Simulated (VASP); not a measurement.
# Cr2B3 (Pmc2_1) in VASP: single point with PBE

Aim: the single point of Cr2B3 with PBE.

Everything below comes from runs of VASP 6.6.1. Logs are shortened: lines on timing, memory, paths and dates and some standing lists are left out, and cuts for length are marked.

### 1 The cell of the first run

It takes space group Pmc2_1 (No. 26, orthorhombic). Conventional cell: a = 3.587 Å, b = 7.210 Å, c = 3.911 Å, α = 90.00°, β = 90.00°, γ = 90.00°. Cr (site symmetry m) has 6 B at 2.08 to 2.24 Å and 3 Cr at 2.35 to 2.38 Å within 2.7 Å. Within 2.8 Å of Cr (site symmetry m) lie 6 B at 2.08 to 2.13 Å and 3 Cr at 2.28 to 2.38 Å. B (site symmetry m) has 3 B at 1.81 to 1.91 Å and 4 Cr at 2.08 to 2.24 Å within 2.4 Å. B (site symmetry m) has 3 B at 1.81 to 2.03 Å and 4 Cr at 2.08 to 2.24 Å within 2.4 Å. B (site symmetry m) has 4 B at 1.91 to 1.96 Å and 4 Cr at 2.12 to 2.13 Å within 2.5 Å.

### 2 Single point, PBE

The input, INCAR:

```
SYSTEM = Cr2B3
ALGO = Normal ; EDIFF = 1E-6
ENCUT = 500 ; GGA = PE
GGA_COMPAT = .FALSE. ; ISIF = 2
ISMEAR = 0 ; LASPH = .TRUE.
LCHARG = .FALSE. ; LREAL = .FALSE.
LWAVE = .FALSE. ; NBANDS = 44
NELM = 120 ; PREC = Accurate
SIGMA = 0.1
```

The input, KPOINTS:

```
k-points
0
G
  6 4 4
  0 0 0
```

The input, POSCAR:

```
Cr2B3
1.0
    3.5874246504      0.0000000000      0.0000000000
    0.0000000000      7.2099648104      0.0000000000
    0.0000000000      0.0000000000      3.9109728040
Cr B
4 6
Direct
    0.0000000000      0.5909872518      0.4550270147
    0.0000000000      0.0818674367      0.0264022617
    0.0000000000      0.4090127482      0.9550270147
    0.0000000000      0.9181325633      0.5264022617
    0.5000000000      0.2277075165      0.0408668194
    0.5000000000      0.7722924835      0.5408668194
    0.5000000000      0.4628120425      0.2034114728
    0.5000000000      0.0054030890      0.7743593981
    0.5000000000      0.5371879575      0.7034114728
    0.5000000000      0.9945969110      0.2743593981
```

Potentials or basis: VASP PAW PBE potentials, release 64 (Cr_pv, B).

Run with:

```
cat potpaw_PBE.64/Cr_pv/POTCAR potpaw_PBE.64/B/POTCAR > POTCAR
mpirun -np 1 vasp_std > vasp.out
```

OUTCAR:

```text
SYSTEM = Cr2B3
   EDIFF = 1E-6
   ENCUT = 500
   GGA = PE
   ISIF = 2
   ISMEAR = 0
   LASPH = .TRUE.
   LREAL = .FALSE.
   NELM = 120
   PREC = Accurate

 ion  position               nearest neighbor table
   1  0.000  0.591  0.455-   9 2.08   9 2.08   6 2.24   6 2.24   7 2.24   7 2.24   3 2.35   3 2.35
                             4 2.38
   2  0.000  0.082  0.026-   5 2.08   5 2.08   8 2.12   8 2.12  10 2.13  10 2.13   4 2.28   4 2.28
                             3 2.38
   3  0.000  0.409  0.955-   7 2.08   7 2.08   5 2.24   5 2.24   9 2.24   9 2.24   1 2.35   1 2.35
                             2 2.38
   4  0.000  0.918  0.526-   6 2.08   6 2.08  10 2.12  10 2.12   8 2.13   8 2.13   2 2.28   2 2.28
                             1 2.38
   5  0.500  0.228  0.041-   7 1.81   8 1.91  10 1.91   2 2.08   2 2.08   3 2.24   3 2.24
   6  0.500  0.772  0.541-   9 1.81  10 1.91   8 1.91   4 2.08   4 2.08   1 2.24   1 2.24
   7  0.500  0.463  0.203-   5 1.81   9 2.03   9 2.03   3 2.08   3 2.08   1 2.24   1 2.24
   8  0.500  0.005  0.774-   5 1.91   6 1.91  10 1.96  10 1.96   2 2.12   2 2.12   4 2.13   4 2.13

   9  0.500  0.537  0.703-   6 1.81   7 2.03   7 2.03   1 2.08   1 2.08   3 2.24   3 2.24
  10  0.500  0.995  0.274-   6 1.91   5 1.91   8 1.96   8 1.96   4 2.12   4 2.12   2 2.13   2 2.13

  LATTYP: Found a simple orthorhombic cell.
 ALAT       =     3.5874246504
 B/A-ratio  =     1.0901895329
 C/A-ratio  =     2.0097885010

  Lattice vectors:

 A1 = (  -3.5874246504,   0.0000000000,   0.0000000000)
 A2 = (   0.0000000000,   0.0000000000,   3.9109728040)
 A3 = (   0.0000000000,   7.2099648104,   0.0000000000)

Analysis of symmetry for initial positions (statically):
=====================================================================
 Subroutine PRICEL returns:
 Original cell was already a primitive cell.

 Routine SETGRP: Setting up the symmetry group for a
 simple orthorhombic supercell.

 Subroutine GETGRP returns: Found  4 space group operations
 (whereof  2 operations were pure point group operations)
 out of a pool of  8 trial point group operations.

The static configuration has the point symmetry C_1h.
 The point group associated with its full space group is C_2v.

Analysis of symmetry for dynamics (positions and initial velocities):
=====================================================================
 Subroutine PRICEL returns:
 Original cell was already a primitive cell.

 Routine SETGRP: Setting up the symmetry group for a
 simple orthorhombic supercell.

 Subroutine GETGRP returns: Found  4 space group operations
 (whereof  2 operations were pure point group operations)
 out of a pool of  8 trial point group operations.

The dynamic configuration has the point symmetry C_1h.
 The point group associated with its full space group is C_2v.

 Subroutine INISYM returns: Found  4 space group operations
 (whereof  2 operations are pure point group operations),
 and found     1 'primitive' translations

----------------------------------------------------------------------------------------

                                     Primitive cell

  volume of cell :     101.1581

  direct lattice vectors                    reciprocal lattice vectors
     3.587424650  0.000000000  0.000000000     0.278751499  0.000000000  0.000000000
     0.000000000  7.209964810  0.000000000     0.000000000  0.138696932  0.000000000
     0.000000000  0.000000000  3.910972804     0.000000000  0.000000000  0.255690860

  length of vectors
     3.587424650  7.209964810  3.910972804     0.278751499  0.138696932  0.255690860

  position of ions in fractional coordinates (direct lattice)
     0.000000000  0.590987252  0.455027015
     0.000000000  0.081867437  0.026402262
     0.000000000  0.409012748  0.955027015
     0.000000000  0.918132563  0.526402262
     0.500000000  0.227707516  0.040866819
     0.500000000  0.772292484  0.540866819
     0.500000000  0.462812042  0.203411473
     0.500000000  0.005403089  0.774359398
     0.500000000  0.537187958  0.703411473
     0.500000000  0.994596911  0.274359398

  ion indices of the primitive-cell ions
   primitive index   ion index
                 1           1
                 2           2
                 3           3
                 4           4
                 5           5
                 6           6
                 7           7
                 8           8
                 9           9
                10          10

----------------------------------------------------------------------------------------

 KPOINTS: k-points

Automatic generation of k-mesh.
 Grid dimensions read from file:
 generate k-points for:    6    4    4

 Generating k-lattice:

  Cartesian coordinates                     Fractional coordinates (reciprocal lattice)
     0.046458583  0.000000000  0.000000000     0.166666667  0.000000000  0.000000000
     0.000000000  0.034674233  0.000000000     0.000000000  0.250000000  0.000000000
     0.000000000  0.000000000  0.063922715     0.000000000  0.000000000  0.250000000

  Length of vectors
     0.046458583  0.034674233  0.063922715

  Shift w.r.t. Gamma in fractional coordinates (k-lattice)
     0.000000000  0.000000000  0.000000000

 Subroutine IBZKPT returns following result:
 ===========================================

 Found     36 irreducible k-points:

 Following reciprocal coordinates:
            Coordinates               Weight
  0.000000  0.000000  0.000000      1.000000
  0.166667  0.000000  0.000000      2.000000
  0.333333  0.000000  0.000000      2.000000
  0.500000  0.000000  0.000000      1.000000
  0.000000  0.250000  0.000000      2.000000
  0.166667  0.250000  0.000000      4.000000
[... 16 lines left out ...]
  0.333333  0.500000  0.250000      4.000000
  0.500000  0.500000  0.250000      2.000000
 [... further k-points ...]
   k-points           NKPTS =     36   k-points in BZ     NKDIM =     36   number of bands    NBANDS=     44
   number of dos      NEDOS =    301   number of ions     NIONS =     10
   total plane-waves  NPLWV =  45360
   dimension x,y,z NGX =    28 NGY =   54 NGZ =   30
   dimension x,y,z NGXF=    56 NGYF=  108 NGZF=   60
   ions per type =               4   6
   NGX,Y,Z   is equivalent  to a cutoff of  12.98, 12.45, 12.75 a.u.
   NGXF,Y,Z  is equivalent  to a cutoff of  25.95, 24.90, 25.50 a.u.
 SYSTEM =  Cr2B3
   PREC   = accura    normal or accurate (medium, high low for compatibility)
   ISTART =      0    job   : 0-new  1-cont  2-samecut
   ICHARG =      2    charge: 1-file 2-atom 10-const
   ISPIN  =      1    spin polarized calculation?
   LNONCOLLINEAR =      F non collinear calculations
   LSORBIT =      F    spin-orbit coupling
   LASPH  =      T    aspherical Exc in radial PAW
   ENCUT  =  500.0 eV  36.75 Ry    6.06 a.u.   6.54 13.15  7.13*2*pi/ulx,y,z
   NELM   =    120;   NELMIN=  2; NELMDL= -5     # of ELM steps
   EDIFF  = 0.1E-05   stopping-criterion for ELM
   LREAL  =      F    real-space projection
   EDIFFG = 0.1E-04   stopping-criterion for IOM
   NSW    =      0    number of steps for IOM
   IBRION =     -1    ionic relax: 0-MD 1-quasi-New 2-CG
   NFREE  =      0    steps in history (QN), initial steepest desc. (CG)
   ISIF   =      2    stress and relaxation
   ISYM   =      2    0-nonsym 1-usesym 2-fastsym
   POTIM  = 0.5000    time-step for ionic-motion
   TEBEG  =    0.0;   TEEND  =   0.0 temperature during run
   PSTRESS=    0.0 pullay stress
   NELECT =      66.0000    total number of electrons
   NUPDOWN=      -1.0000    fix difference up-down
   EMIN   =  10.00;   EMAX   =-10.00  energy-range for DOS
   EFERMI =   0.00;   METHOD = LEGACY
   ISMEAR =     0;   SIGMA  =   0.10  broadening in eV -4-tet -1-fermi 0-gaus
   EFERMI_NEDOS =   21; number of points for ismear=-14 and -15
   IALGO  =     38    algorithm
   IMIX   =      4    mixing-type and parameters
     AMIX     =   0.40;   BMIX     =  1.00
     AMIX_MAG =   1.60;   BMIX_MAG =  1.00
  volume/ion in A,a.u.               =      10.12        68.26
  Fermi-wavevector in a.u.,A,eV,Ry     =   1.419894  2.683210 27.430689  2.016099
  Thomas-Fermi vector in A             =   2.540866
   LORBIT       =      0    0 simple, 1 ext, 2 COOP (PROOUT), +10 PAW based schemes
   GGA     = PE    functional components
   LHFCALC =     F    Hartree Fock is set to
   AEXX    =    0.0000 exact exchange contribution
   IVDW    =     0    specifies the selected vdW correction
   LEPSILON=     F    determine dielectric tensor
   LRPA    =     F    only Hartree local field effects (RPA)
 non-spin polarized calculation
 Gauss-broadening in eV      SIGMA  =   0.10
  energy-cutoff  :      500.00
  volume of cell :      101.16
 maximum number of plane-waves:      2610
 NGX is ok and might be reduce to    28
   NGX = 13   NGY = 27   NGZ = 15

 number of electron      65.9999974 magnetization

 Free energy of the ion-electron system (eV)
  ---------------------------------------------------
  ext. energy  EPLUGINS =         0.00000000
  ---------------------------------------------------
  free energy    TOTEN  =       -75.88151827 eV

  energy without entropy =      -75.85650913  energy(sigma->0) =      -75.86901370

 E-fermi :   7.0785     XC(G=0): -11.8721

 val. band max:        7.0435465758   @ k =   0.1667   0.0000   0.0000
 cond. band min:       7.0881245097   @ k =   0.1667   0.0000   0.2500
 fundamental gap:      0.0445779340
 Fermi energy:         7.0785217478

 k-point     1 :       0.0000    0.0000    0.0000
  band No.  band energies     occupation
      1     -36.2220      2.00000
      2     -36.1898      2.00000
      3     -36.1427      2.00000
      4     -36.0786      2.00000
      5     -35.9582      2.00000
      6     -35.9531      2.00000
[... 36 lines left out ...]
     43       9.8777      0.00000
     44      10.8131      0.00000

 k-point     2 :       0.1667    0.0000    0.0000
  band No.  band energies     occupation
      1     -36.2219      2.00000
      2     -36.1897      2.00000
      3     -36.1425      2.00000
      4     -36.0836      2.00000
      5     -35.9638      2.00000
      6     -35.9581      2.00000
[... 1026 lines left out ...]
 k-point    24 :       0.5000    0.5000    0.2500
  band No.  band energies     occupation
      1     -36.2192      2.00000
      2     -36.2083      2.00000
      3     -36.0763      2.00000
      4     -36.0688      2.00000
      5     -36.0054      2.00000
      6     -35.9881      2.00000
[... 36 lines left out ...]
     43       9.8860      0.00000
     44      10.0879      0.00000

 [... further k-points ...]
[... 5 lines left out ...]
  --------------------------------------------------------------------------------------
  -------------------------------------------------------------------------------------
  Total       -0.0701887     -0.1079545     -0.4515902      0.0000000      0.0000000      0.0000000
  in kB       -1.1116737     -1.7098203     -7.1524418      0.0000000      0.0000000      0.0000000
  external PRESSURE =      -3.3246453 kB  Pullay stress =       0.0000000 kB

 VOLUME and BASIS-vectors are now :
 -----------------------------------------------------------------------------
  energy-cutoff  :      500.00
  volume of cell :      101.16
      direct lattice vectors                 reciprocal lattice vectors
     3.587424650  0.000000000  0.000000000     0.278751499  0.000000000  0.000000000
     0.000000000  7.209964810  0.000000000     0.000000000  0.138696932  0.000000000
     0.000000000  0.000000000  3.910972804     0.000000000  0.000000000  0.255690860

 POSITION                                       TOTAL-FORCE (eV/Angst)
 -----------------------------------------------------------------------------------
      0.00000      4.26100      1.77960         0.000000      0.053504     -0.019516
      0.00000      0.59026      0.10326         0.000000      0.004400      0.017847
      0.00000      2.94897      3.73508         0.000000     -0.053504     -0.019516
      0.00000      6.61970      2.05874         0.000000     -0.004400      0.017847
      1.79371      1.64176      0.15983         0.000000      0.003164     -0.016066
      1.79371      5.56820      2.11532         0.000000     -0.003164     -0.016066
      1.79371      3.33686      0.79554         0.000000      0.018866      0.020552
      1.79371      0.03896      3.02850         0.000000      0.028285     -0.002817
      1.79371      3.87311      2.75102         0.000000     -0.018866      0.020552
      1.79371      7.17101      1.07301         0.000000     -0.028285     -0.002817
 -----------------------------------------------------------------------------------
    total drift:                               -0.000000      0.000000     -0.000336

  FREE ENERGIE OF THE ION-ELECTRON SYSTEM (eV)
  ---------------------------------------------------
  free  energy   TOTEN  =       -75.8815182676 eV

  energy  without entropy=      -75.8565091317  energy(sigma->0) =      -75.86901370
```

Run time: 6.7 min. Hardware: 1 thread of AMD EPYC 7R13, shared host; peak memory 0.24 GiB.

Results:

```yaml
Free_energy: -75.8815 eV
Pressure: -0.3 GPa
Largest_force: 0.057 eV/Å
Band_gap_on_the_k_mesh: zero (bands 33 and 34 overlap by 1.57 eV)
```

Forces in eV/Å, atoms in the order of the input:
```
Cr   0.000  0.054 -0.020
Cr   0.000  0.004  0.018
Cr   0.000 -0.054 -0.020
Cr   0.000 -0.004  0.018
B    0.000  0.003 -0.016
B    0.000 -0.003 -0.016
B    0.000  0.019  0.021
B    0.000  0.028 -0.003
B    0.000 -0.019  0.021
B    0.000 -0.028 -0.003
```

Caveat: the k points lie up to 0.40 Å⁻¹ apart, too coarse for converged energies and pressures of a metal; the run has no spin polarisation.
